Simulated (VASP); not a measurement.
Calculation: PBE GGA with spin-orbit coupling, VASP's PBE PAW potentials (set 64) (plane waves; VASP).

The input files of a VASP run:

**INCAR**
```
SYSTEM = PbI2
PREC = Accurate; ENCUT = 300; LREAL = F
LASPH = T
EDIFF = 1E-6; NELM = 100; ALGO = Normal
LMAXMIX = 4
ISMEAR = 0; SIGMA = 0.01
GGA = PE; GGA_COMPAT = F
MAGMOM = 9*0.0; LSORBIT = T; LNONCOLLINEAR = T
ISIF = 2
LWAVE = F; LCHARG = F; LORBIT = 11
```

File POSCAR:
```
PbI2
1
    4.5997740000     0.0000000000     0.0000000000
   -2.2998870000     3.9835220000     0.0000000000
    0.0000000000     0.0000000000     7.2367100000
Pb I
1 2
Direct
  0.0000000000   0.0000000000   0.0000000000
  0.6666670000   0.3333330000   0.7409500000
  0.3333330000   0.6666670000   0.2590500000
```

### KPOINTS
```
kpoints
0
Gamma
7 7 4
0 0 0
```

POTCAR, in this order: Pb_d I (PBE.64 set). Program: vasp_ncl.

The resulting files:

### OSZICAR
```
       N       E                     dE             d eps       ncg     rms          rms(c)
DAV:   1     0.207458244360E+03    0.20746E+03   -0.87650E+03  2048   0.901E+02
DAV:   2     0.130094386831E+02   -0.19445E+03   -0.18955E+03  2348   0.293E+02
DAV:   3    -0.851105363094E+01   -0.21520E+02   -0.21343E+02  2496   0.115E+02
DAV:   4    -0.938821175447E+01   -0.87716E+00   -0.87547E+00  2556   0.296E+01
DAV:   5    -0.941621501302E+01   -0.28003E-01   -0.28000E-01  2732   0.464E+00    0.539E+00
DAV:   6    -0.925488815222E+01    0.16133E+00   -0.22439E-01  2620   0.449E+00    0.342E+00
DAV:   7    -0.925146982981E+01    0.34183E-02   -0.87229E-02  2376   0.161E+00    0.224E+00
DAV:   8    -0.925693743913E+01   -0.54676E-02   -0.10621E-02  2724   0.876E-01    0.610E-01
DAV:   9    -0.925711987973E+01   -0.18244E-03   -0.30381E-03  2536   0.651E-01    0.144E-01
DAV:  10    -0.925726820804E+01   -0.14833E-03   -0.53416E-04  2300   0.136E-01    0.828E-02
DAV:  11    -0.925731044134E+01   -0.42233E-04   -0.51024E-05  2412   0.772E-02    0.257E-02
DAV:  12    -0.925734487619E+01   -0.34435E-04   -0.30708E-05  2040   0.349E-02    0.108E-02
DAV:  13    -0.925734801794E+01   -0.31418E-05   -0.34436E-06  2348   0.130E-02    0.378E-03
DAV:  14    -0.925734861124E+01   -0.59330E-06   -0.61723E-07  1416   0.609E-03
   1 F= -.92573486E+01 E0= -.92573486E+01  d E =-.271164E-41  mag=    -0.0000    -0.0000     0.0000
```

**OUTCAR**
```
------------------------ aborting loop because EDIFF is reached ----------------------------------------
  FORCE on cell =-STRESS in cart. coord.  units (eV):
  Direction    XX          YY          ZZ          XY          YZ          ZX
  --------------------------------------------------------------------------------------
  Total        0.4833686      0.4833688      0.4993044     -0.0000000      0.0000000      0.0000000
  in kB        5.8404202      5.8404228      6.0329685     -0.0000000      0.0000000      0.0000000
  external PRESSURE =       5.9046039 kB  Pullay stress =       0.0000000 kB
  volume of cell :      132.60
      direct lattice vectors                 reciprocal lattice vectors
     4.599774000  0.000000000  0.000000000     0.217401985  0.125517068  0.000000000
    -2.299887000  3.983522000  0.000000000     0.000000000  0.251034135  0.000000000
     0.000000000  0.000000000  7.236710000     0.000000000  0.000000000  0.138184341
  FREE ENERGIE OF THE ION-ELECTRON SYSTEM (eV)
  ---------------------------------------------------
  free  energy   TOTEN  =        -9.2573486112 eV

  energy  without entropy=       -9.2573486112  energy(sigma->0) =       -9.25734861

 total charge

# of ion       s       p       d       tot
------------------------------------------
    1        1.495   0.501   9.829  11.825
    2        1.515   2.760   0.010   4.286
    3        1.515   2.760   0.010   4.286
--------------------------------------------------
tot          4.525   6.021   9.850  20.396

 magnetization (x)

# of ion       s       p       d       tot
------------------------------------------
    1        0.000   0.000   0.000   0.000
    2        0.000   0.000  -0.000  -0.000
    3        0.000   0.000  -0.000  -0.000
--------------------------------------------------
tot          0.000   0.000  -0.000  -0.000

 magnetization (y)

# of ion       s       p       d       tot
------------------------------------------
    1        0.000   0.000   0.000   0.000
    2       -0.000   0.000   0.000   0.000
    3        0.000   0.000   0.000   0.000
--------------------------------------------------
tot          0.000   0.000   0.000   0.000

 magnetization (z)

# of ion       s       p       d       tot
------------------------------------------
    1        0.000  -0.000   0.000  -0.000
    2        0.000   0.000   0.000   0.000
    3        0.000   0.000   0.000   0.000
--------------------------------------------------
tot          0.000  -0.000   0.000  -0.000

 Ion:    1  E_soc:     -0.7998629

 Ion:    2  E_soc:     -0.2805733

 Ion:    3  E_soc:     -0.2805733
```
(Selected blocks of OUTCAR.)

At this cut-off the stress carries a Pulay error, which pulls relaxed volumes low.

The structure comes from a computed database's PbI2 entry; how it stands against other phases isn't given here. The cell was not relaxed at this level. The run is one of a series of settings (GGA_COMPAT = .FALSE., LNONCOLLINEAR = .TRUE., LSORBIT = .TRUE., MAGMOM = 0.0 0.0 0.0 0.0 0.0 0.0 0.0 0.0 0.0, program vasp_ncl against the base run), some of them coarse on purpose.
